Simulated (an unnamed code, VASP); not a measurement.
# Te2Pd in two plane-wave programs, part 2 of 2

One calculation is typed for both programs; each brings its own data sets. How far apart do they land? The cell is taken from a series of runs on this material, whose earlier steps may have relaxed, scaled, displaced or heated it; both programs get it as it stands.

VASP 6.6.1 and the unnamed code.

So far: The starting structure; the unnamed code: zone-centre phonons, PBEsol.

## 3. VASP: zone-centre phonons, PBEsol

Level of this step: PBEsol; plane waves and PAW (Pd, Te) (VASP).

The same cell, functional and mesh now go to VASP, with its own data sets.

Lines of VASP's logs that name or quote its potential files are left out.

The input, INCAR:

```
SYSTEM = Te2Pd
PREC = Accurate
ENCUT = 500
EDIFF = 1E-08
NELM = 120
ISMEAR = 0
SIGMA = 0.01
LREAL = .FALSE.
ALGO = Normal
GGA = PS
NBANDS = 17
LASPH = .TRUE.
LORBIT = 11
LWAVE = .FALSE.
LCHARG = .FALSE.
ISIF = 2
IBRION = 8
GGA_COMPAT = .FALSE.
EFERMI = MIDGAP
NELMDL = -8
KPAR = 2
```

The input, POSCAR:

```
Te2Pd
1.0
    4.1229386922      0.0000000000      0.0000000000
   -2.0614693461      3.5705696457      0.0000000000
    0.0000000000      0.0000000000     30.4240000000
Pd Te
1 2
Direct
    0.0000000000      0.0000000000      0.3286878780
    0.3333333333      0.6666666667      0.3706798257
    0.6666666667      0.3333333333      0.2866959303
```

The input, KPOINTS:

```
Automatic mesh
0
Gamma
12 12 1
0 0 0
```

The projector-augmented-wave data sets are Pd and Te (PBE family, release 64).

On the command line:

```sh
$ mpirun -np 2 vasp_std
```

Numbers of over 12 decimals in the logs are rounded to 6 here.

The program printed:

```text
[banner, memory and clock lines left out]
running    2 mpi-ranks, on    1 nodes
 distrk:  each k-point on    1 cores,    2 groups
 distr:  one band on    1 cores,    1 groups

 POSCAR found type information on POSCAR PdTe
 POSCAR found :  2 types and       3 ions
|                                                                             |
|               ----> ADVICE to this user running VASP <----                  |
|                                                                             |
|     You enforced a specific xc type in the INCAR file but a different       |
|     [... a line on the potential file left out ...]
|     I HOPE YOU KNOW WHAT YOU ARE DOING!                                     |
|                                                                             |

 LDA part: xc-table for (Slater+PW92), standard interpolation
 POSCAR, INCAR and KPOINTS ok, starting setup
 FFT: planning ... GRIDC
 FFT: planning ... GRID_SOFT
 FFT: planning ... GRID
 WAVECAR not read
 entering main loop
       N       E                     dE             d eps       ncg     rms          rms(c)
DAV:   1     0.159374325003E+03    0.15937E+03   -0.61514E+03   646   0.843E+02
DAV:   2     0.317039186141E+01   -0.15620E+03   -0.14771E+03  1026   0.149E+02
DAV:   3    -0.136817669587E+02   -0.16852E+02   -0.16572E+02   801   0.604E+01
DAV:   4    -0.140044656961E+02   -0.32270E+00   -0.32235E+00  1002   0.101E+01
DAV:   5    -0.140073981495E+02   -0.29325E-02   -0.29324E-02  1022   0.957E-01
DAV:   6    -0.140074656200E+02   -0.67471E-04   -0.67470E-04  1034   0.923E-02
DAV:   7    -0.140074677075E+02   -0.20875E-05   -0.20876E-05  1031   0.148E-02
DAV:   8    -0.140074677836E+02   -0.76087E-07   -0.76108E-07  1034   0.202E-03    0.103E+01
DAV:   9    -0.138071438936E+02    0.20032E+00   -0.33013E+00   655   0.173E+01    0.697E+00
DAV:  10    -0.136615923532E+02    0.14555E+00   -0.16820E+00   755   0.139E+01    0.333E+00
DAV:  11    -0.135659460211E+02    0.95646E-01   -0.24620E-01   871   0.511E+00    0.716E-01
DAV:  12    -0.135623194793E+02    0.36265E-02   -0.31996E-02   886   0.138E+00    0.260E-01
DAV:  13    -0.135623161053E+02    0.33740E-05   -0.19393E-03   864   0.295E-01    0.146E-01
DAV:  14    -0.135622838558E+02    0.32249E-04   -0.29962E-04   865   0.121E-01    0.110E-01
[...]
DAV:  25    -0.135625758957E+02   -0.14545E-05   -0.31524E-08   702   0.114E-03    0.708E-04
DAV:  26    -0.135625763456E+02   -0.44993E-06   -0.38654E-09   718   0.299E-04    0.336E-04
DAV:  27    -0.135625767938E+02   -0.44818E-06   -0.63661E-09   665   0.345E-04    0.217E-04
DAV:  28    -0.135625770240E+02   -0.23014E-06   -0.16828E-09   659   0.218E-04    0.182E-04
DAV:  29    -0.135625771413E+02   -0.11730E-06   -0.47341E-10   600   0.126E-04    0.930E-05
DAV:  30    -0.135625771623E+02   -0.21066E-07    0.54683E-10   694   0.896E-05    0.311E-05
DAV:  31    -0.135625771776E+02   -0.15326E-07    0.54600E-10   538   0.624E-05    0.118E-05
DAV:  32    -0.135625771796E+02   -0.19243E-08    0.66279E-10   684   0.159E-05
   1 F= -.13562577E+02 E0= -.13562577E+02  d E =-.223814E-92
 Linear response reoptimize wavefunctions to high precision
DAV:   1    -0.135625771804E+02   -0.79172E-09    0.67070E-10   552   0.813E-06
DAV:   2    -0.135625771803E+02    0.18190E-10    0.66330E-10   674   0.242E-06
 Linear response DOF=           4
 Linear response progress:
  Degree of freedom:   1/  4
       N       E                     dE             d eps       ncg     rms          rms(c)
RMM:   1    -0.257118127159E+00   -0.25712E+00   -0.25484E-01  2669   0.341E+00
RMM:   2    -0.254205643457E+00    0.29125E-02   -0.64698E-03  2232   0.508E-01    0.172E-01
RMM:   3    -0.254326611472E+00   -0.12097E-03   -0.23059E-04  2200   0.106E-01    0.106E-01
RMM:   4    -0.254873358728E+00   -0.54675E-03   -0.44377E-04  2283   0.121E-01    0.187E-02
RMM:   5    -0.254788236747E+00    0.85122E-04   -0.15691E-05  2295   0.269E-02    0.983E-03
RMM:   6    -0.254733687051E+00    0.54550E-04   -0.11190E-05  2367   0.182E-02    0.210E-03
RMM:   7    -0.254735952156E+00   -0.22651E-05   -0.67466E-07  2512   0.521E-03    0.132E-03
RMM:   8    -0.254733130485E+00    0.28217E-05   -0.30485E-07  2526   0.200E-03    0.111E-03
RMM:   9    -0.254720928649E+00    0.12202E-04   -0.86896E-07  2462   0.182E-03    0.205E-04
RMM:  10    -0.254721430791E+00   -0.50214E-06   -0.49581E-07  2556   0.479E-04    0.106E-04
RMM:  11    -0.254722508413E+00   -0.10776E-05   -0.46280E-08  2569   0.153E-04    0.238E-05
RMM:  12    -0.254722756113E+00   -0.24770E-06   -0.28159E-08  2614   0.864E-05    0.143E-05
RMM:  13    -0.254722748397E+00    0.77163E-08   -0.45775E-08  2572   0.416E-05    0.472E-06
 first order change of Fermi-energy  -0.13858E-03
 force on displaced ion       1 direction 1 :  -8.269   0.000   0.000
 Linear response progress:
  Degree of freedom:   2/  4
       N       E                     dE             d eps       ncg     rms          rms(c)
RMM:   1    -0.277317038382E+00   -0.27732E+00   -0.25680E-01  1217   0.341E+00
RMM:   2    -0.274832024160E+00    0.24850E-02   -0.66738E-03  1009   0.534E-01    0.178E-01
RMM:   3    -0.274823846051E+00    0.81781E-05   -0.34953E-04  1044   0.133E-01    0.104E-01
RMM:   4    -0.275260779521E+00   -0.43693E-03   -0.69457E-04  1098   0.148E-01    0.266E-02
RMM:   5    -0.275231269635E+00    0.29510E-04   -0.32587E-05  1107   0.303E-02    0.154E-02
RMM:   6    -0.275168022432E+00    0.63247E-04   -0.12953E-05  1084   0.198E-02    0.513E-03
RMM:   7    -0.275150243930E+00    0.17779E-04   -0.80120E-07  1115   0.573E-03    0.142E-03
RMM:   8    -0.275136604199E+00    0.13640E-04   -0.95375E-08  1150   0.219E-03    0.938E-04
RMM:   9    -0.275130835424E+00    0.57688E-05   -0.54002E-08  1162   0.117E-03    0.452E-04
RMM:  10    -0.275131169903E+00   -0.33448E-06   -0.11912E-08  1177   0.227E-04    0.350E-04
RMM:  11    -0.275132171141E+00   -0.10012E-05   -0.40655E-08  1164   0.358E-04    0.355E-05
RMM:  12    -0.275132214488E+00   -0.43347E-07   -0.13716E-07  1201   0.102E-04    0.204E-05
RMM:  13    -0.275132217949E+00   -0.34610E-08   -0.15505E-08  1170   0.871E-05    0.188E-05
 first order change of Fermi-energy   0.21943E-02
 force on displaced ion       1 direction 3 :  -0.000  -0.000  -9.835
 Linear response progress:
  Degree of freedom:   3/  4
       N       E                     dE             d eps       ncg     rms          rms(c)
RMM:   1    -0.433825979519E-01   -0.43383E-01    0.37191E-02  6086   0.105E+00
RMM:   2    -0.428754465263E-01    0.50715E-03   -0.20491E-03  4183   0.240E-01    0.736E-02
RMM:   3    -0.428364057660E-01    0.39041E-04   -0.10535E-04  4123   0.605E-02    0.488E-02
RMM:   4    -0.427952408464E-01    0.41165E-04   -0.18509E-05  4329   0.255E-02    0.143E-02
RMM:   5    -0.427883171592E-01    0.69237E-05   -0.14303E-06  4442   0.758E-03    0.412E-03
RMM:   6    -0.427850191101E-01    0.32980E-05   -0.11735E-07  4515   0.252E-03    0.996E-04
RMM:   7    -0.427847977342E-01    0.22138E-06    0.47786E-08  4580   0.721E-04    0.442E-04
RMM:   8    -0.427847337983E-01    0.63936E-07   -0.24738E-08  4554   0.362E-04    0.202E-04
RMM:   9    -0.427847016283E-01    0.32170E-07   -0.97630E-09  4537   0.182E-04    0.343E-05
RMM:  10    -0.427847027296E-01   -0.11013E-08   -0.17688E-08  4618   0.638E-05    0.139E-05
 first order change of Fermi-energy   0.10875E-03
 force on displaced ion       2 direction 1 :  -5.200  -0.000   0.000
 Linear response progress:
  Degree of freedom:   4/  4
       N       E                     dE             d eps       ncg     rms          rms(c)
RMM:   1    -0.725377947155E-01   -0.72538E-01    0.33415E-02  1479   0.100E+00
RMM:   2    -0.719542387103E-01    0.58356E-03   -0.15674E-03  1061   0.219E-01    0.144E-01
RMM:   3    -0.718407667693E-01    0.11347E-03   -0.11800E-04  1089   0.643E-02    0.929E-02
RMM:   4    -0.717767103574E-01    0.64056E-04   -0.95270E-05  1143   0.549E-02    0.343E-02
RMM:   5    -0.717401601594E-01    0.36550E-04   -0.56301E-05  1130   0.474E-02    0.143E-02
RMM:   6    -0.717521112774E-01   -0.11951E-04   -0.62869E-06  1133   0.155E-02    0.719E-03
RMM:   7    -0.717593303595E-01   -0.72191E-05   -0.56782E-07  1154   0.342E-03    0.116E-03
RMM:   8    -0.717582659629E-01    0.10644E-05   -0.72764E-08  1152   0.138E-03    0.686E-04
RMM:   9    -0.717588112419E-01   -0.54528E-06    0.22927E-08  1169   0.624E-04    0.500E-04
RMM:  10    -0.717602071922E-01   -0.13960E-05    0.44430E-09  1151   0.365E-04    0.235E-04
RMM:  11    -0.717617629680E-01   -0.15558E-05   -0.54558E-09  1133   0.264E-04    0.110E-04
RMM:  12    -0.717635921597E-01   -0.18292E-05   -0.64550E-09  1181   0.349E-04    0.142E-04
RMM:  13    -0.717638496496E-01   -0.25749E-06   -0.54709E-08  1194   0.165E-04    0.525E-05
RMM:  14    -0.717641655070E-01   -0.31586E-06   -0.78416E-08  1201   0.885E-05    0.241E-05
RMM:  15    -0.717641961055E-01   -0.30599E-07   -0.64759E-08  1218   0.889E-05    0.234E-05
RMM:  16    -0.717641986332E-01   -0.25277E-08   -0.55361E-08  1205   0.361E-05    0.172E-05
 first order change of Fermi-energy  -0.68110E+00
 force on displaced ion       2 direction 3 :  -0.000  -0.000  -6.766
 Linear response finished
```

Hardware: 2 MPI ranks of Intel Xeon 6975P-C (Granite Rapids), shared host.

From OUTCAR (step 3):

```text
ion  position               nearest neighbor table
   1  0.000  0.000  0.329-   3 2.70   2 2.70   3 2.70   2 2.70   3 2.70   2 2.70
   2  0.333  0.667  0.371-   1 2.70   1 2.70   1 2.70   3 3.49   3 3.49   3 3.49
   3  0.667  0.333  0.287-   1 2.70   1 2.70   1 2.70   2 3.49   2 3.49   2 3.49

  LATTYP: Found a hexagonal cell.
 ALAT       =     4.1229386922
 C/A-ratio  =     7.3792026201

 Subroutine GETGRP returns: Found 12 space group operations
 (whereof  6 operations were pure point group operations)

The static configuration has the point symmetry C_3v.
 The point group associated with its full space group is D_3d.

 Found     19 irreducible k-points:

   k-points           NKPTS =     19   k-points in BZ     NKDIM =     19   number of bands    NBANDS=     17

   dimension x,y,z NGX =    30 NGY =   30 NGZ =  224
   dimension x,y,z NGXF=    60 NGYF=   60 NGZF=  448

   ENCUT  =  500.0 eV  36.75 Ry    6.06 a.u.   7.52  7.52 55.47*2*pi/ulx,y,z

   NELECT =      22.0000    total number of electrons

 k-points in reciprocal lattice and weights: Automatic mesh
   0.00000000  0.00000000  0.00000000       0.007
   0.08333333 -0.00000000  0.00000000       0.042
   0.16666667 -0.00000000  0.00000000       0.042
   0.25000000  0.00000000  0.00000000       0.042
   0.33333333  0.00000000  0.00000000       0.042
   0.41666667  0.00000000  0.00000000       0.042
   0.50000000  0.00000000  0.00000000       0.021
   0.08333333  0.08333333  0.00000000       0.042
   0.16666667  0.08333333  0.00000000       0.083
[...]
0.33333333  0.25000000  0.00000000       0.083
   0.33333333  0.33333333  0.00000000       0.014

 average (electrostatic) potential at core
       1 -83.9236       2 -97.1160       3 -97.1160

  Total       -2.2182900     -2.2182900     -0.0088744     -0.0000000      0.0000000      0.0000000
  in kB       -7.9353889     -7.9353889     -0.0317459     -0.0000000      0.0000000      0.0000000
  external PRESSURE =      -5.3008412 kB  Pullay stress =       0.0000000 kB

  energy-cutoff  :      500.00
  volume of cell :      447.88
      direct lattice vectors                 reciprocal lattice vectors
     4.122938692  0.000000000  0.000000000     0.242545445  0.140033678  0.000000000
    -2.061469346  3.570569646  0.000000000     0.000000000  0.280067356  0.000000000
     0.000000000  0.000000000 30.424000000     0.000000000  0.000000000  0.032868788

 POSITION                                       TOTAL-FORCE (eV/Angst)
 -----------------------------------------------------------------------------------
      0.00000      0.00000     10.00000         0.000000     -0.000000      0.000000
     -0.00000      2.38038     11.27756         0.000000      0.000000     -0.000672
      2.06147      1.19019      8.72244        -0.000000     -0.000000      0.000672
 -----------------------------------------------------------------------------------
    total drift:                               -0.000000     -0.000000     -0.000037

 Eigenvectors and eigenvalues of the dynamical matrix
 ----------------------------------------------------

   1 f  =    5.656986 THz    35.543890 2PiTHz  188.696736 cm-1    23.395403 meV
             X         Y         Z           dx          dy          dz
      0.000000  0.000000 10.000000    -0.000000   -0.000000   -0.840128
     -0.000000  2.380380 11.277563     0.000000    0.000000    0.383526
      2.061469  1.190190  8.722437     0.000000    0.000000    0.383526

   2 f  =    5.190325 THz    32.611775 2PiTHz  173.130613 cm-1    21.465451 meV
             X         Y         Z           dx          dy          dz
      0.000000  0.000000 10.000000     0.000001   -0.839604    0.000000
     -0.000000  2.380380 11.277563    -0.000001    0.384099   -0.000000
      2.061469  1.190190  8.722437    -0.000001    0.384099   -0.000000

   3 f  =    5.190325 THz    32.611775 2PiTHz  173.130613 cm-1    21.465451 meV
             X         Y         Z           dx          dy          dz
      0.000000  0.000000 10.000000     0.839604    0.000001   -0.000000
     -0.000000  2.380380 11.277563    -0.384099   -0.000001   -0.000000
      2.061469  1.190190  8.722437    -0.384099   -0.000001    0.000000

   4 f  =    4.062631 THz    25.526261 2PiTHz  135.514771 cm-1    16.801683 meV
             X         Y         Z           dx          dy          dz
      0.000000  0.000000 10.000000     0.000000    0.000000   -0.000000
     -0.000000  2.380380 11.277563    -0.000000   -0.000000    0.707107
      2.061469  1.190190  8.722437     0.000000    0.000000   -0.707107

   5 f  =    3.460071 THz    21.740265 2PiTHz  115.415533 cm-1    14.309696 meV
             X         Y         Z           dx          dy          dz
      0.000000  0.000000 10.000000    -0.000000   -0.000000    0.000000
     -0.000000  2.380380 11.277563     0.000001   -0.707107   -0.000000
      2.061469  1.190190  8.722437    -0.000001    0.707107    0.000000

   6 f  =    3.460071 THz    21.740265 2PiTHz  115.415533 cm-1    14.309696 meV
             X         Y         Z           dx          dy          dz
      0.000000  0.000000 10.000000    -0.000000   -0.000000   -0.000000
     -0.000000  2.380380 11.277563     0.707107    0.000001    0.000000
      2.061469  1.190190  8.722437    -0.707107   -0.000001   -0.000000

   7 f/i=    0.000631 THz     0.003965 2PiTHz    0.021052 cm-1     0.002610 meV
             X         Y         Z           dx          dy          dz
      0.000000  0.000000 10.000000    -0.000000    0.000000   -0.542388
     -0.000000  2.380380 11.277563    -0.000000    0.000000   -0.594060
      2.061469  1.190190  8.722437    -0.000000    0.000000   -0.594060

   8 f/i=    0.004428 THz     0.027823 2PiTHz    0.147706 cm-1     0.018313 meV
             X         Y         Z           dx          dy          dz
      0.000000  0.000000 10.000000    -0.168975   -0.516248    0.000000
     -0.000000  2.380380 11.277563    -0.184681   -0.564234    0.000000
      2.061469  1.190190  8.722437    -0.184681   -0.564234    0.000000

   9 f/i=    0.004428 THz     0.027823 2PiTHz    0.147706 cm-1     0.018313 meV
             X         Y         Z           dx          dy          dz
      0.000000  0.000000 10.000000     0.516248   -0.168975   -0.000000
     -0.000000  2.380380 11.277563     0.564234   -0.184681   -0.000000
      2.061469  1.190190  8.722437     0.564234   -0.184681   -0.000000

 ELASTIC MODULI CONTR FROM IONIC RELAXATION (kBar)
 Direction    XX          YY          ZZ          XY          YZ          ZX
 --------------------------------------------------------------------------------
 XX         -97.5888    -60.6781    -89.1405     -0.0000     37.5177      0.0000
 YY         -60.6781    -97.5888    -89.1405     -0.0000    -37.5177      0.0000
 ZZ         -89.1405    -89.1405   -100.4130     -0.0000      0.0000      0.0000
 XY          -0.0000     -0.0000     -0.0000    -18.4554      0.0000     33.5694
 YZ          37.5177    -37.5177      0.0000      0.0000    -76.2692     -0.0000
 ZX           0.0000      0.0000      0.0000     33.5694     -0.0000    -61.0610
 --------------------------------------------------------------------------------
```

## 4. Comparison

Known differences besides the potentials themselves: fixed occupations in the unnamed code, narrow Gaussian smearing in VASP; the unnamed code cuts the interaction across the vacuum, VASP repeats the sheet without a dipole correction; the data sets hold 50 valence electrons in the unnamed code (on its PAW soft_1 files) and 22 in VASP; the cutoff is 420 eV in the unnamed code and 500 eV in VASP; the unnamed code makes its cores anew for this functional, VASP keeps those of its PBE data sets. Total energies have different zeros and are not compared.

Both answers:

```
                  quantity  unnamed  VASP  difference
optical mode 1 to 2 (cm⁻¹)   115.4  115.4     +0.02 %
     optical mode 3 (cm⁻¹)   135.3  135.5     -0.18 %
optical mode 4 to 5 (cm⁻¹)   173.6  173.1     +0.29 %
     optical mode 6 (cm⁻¹)   188.8  188.7     +0.06 %
```

Modes are paired by rising frequency, not by their patterns, so a pair may set unlike modes beside each other; they are those without the splitting of longitudinal modes. Where the cell holds vacuum, a pressure given here is an average over it and none of the material.

## 5. Outcome

| Item | Value |
| --- | --- |
| r.m.s. difference of the optical zone-centre modes, each program's sorted by frequency (zone-centre phonons, PBEsol) | 0.31 cm⁻¹ |

**Reading.** The r.m.s. difference of the optical zone-centre modes, each program's sorted by frequency is 0.31 cm⁻¹ (zone-centre phonons, PBEsol). The data sets hold unlike numbers of valence electrons (50 in the unnamed code and 22 in VASP), so part of the differences may come from the potentials. Such differences can come from data sets, numerical settings and the points named under the comparisons, not from the functional's error against experiment.

[Lines on the potential files, build, host, timing and source positions are cut from VASP's logs without a mark.]

[Logs are printed without paths, hosts, clocks, repeated set-up lines and the standing remarks that a program may print on its own settings, such as how far it seeks lower states.]

[Hosts, paths, dates, database ids (printed as entryN), source tags and the programs' standing remarks are cut or masked in the printed files.]

[VASP runs that did not converge can be left out without a line of their own.]
